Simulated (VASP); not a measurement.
OSZICAR of a VASP run on KSrTaTiO6:

### OSZICAR
```
       N       E                     dE             d eps       ncg     rms          rms(c)
DAV:   1    -0.159504323677E+03   -0.15950E+03   -0.49772E-05  2064   0.423E-02    0.159E-02
DAV:   2    -0.159504318312E+03    0.53654E-05   -0.35099E-05  2072   0.363E-02    0.782E-03
DAV:   3    -0.159504317792E+03    0.51922E-06   -0.73165E-06  1816   0.115E-02    0.354E-03
DAV:   4    -0.159504317621E+03    0.17169E-06   -0.63646E-07  1008   0.391E-03
   1 F= -.15950432E+03 E0= -.15950443E+03  d E =0.337796E-03
```

Q: Which electronic solver shows in the log?

A: It is blocked Davidson (ALGO = Normal, or the opening steps of other solvers). The INCAR had ALGO = Normal.

Q: Can the final energy be trusted as converged?

A: Self-consistency was reached. It stopped with EDIFF = 1E-6, NELM = 100 (PBE GGA, plane waves, VASP's PBE PAW potentials (set 64)). This was a static run: the atoms were held fixed, and forces of up to 0.19 eV/Å remain, so the energy is not that of a relaxed structure.

The cell is a slab of SrTiO3 on KTaO3 with vacuum, both on one in-plane lattice.
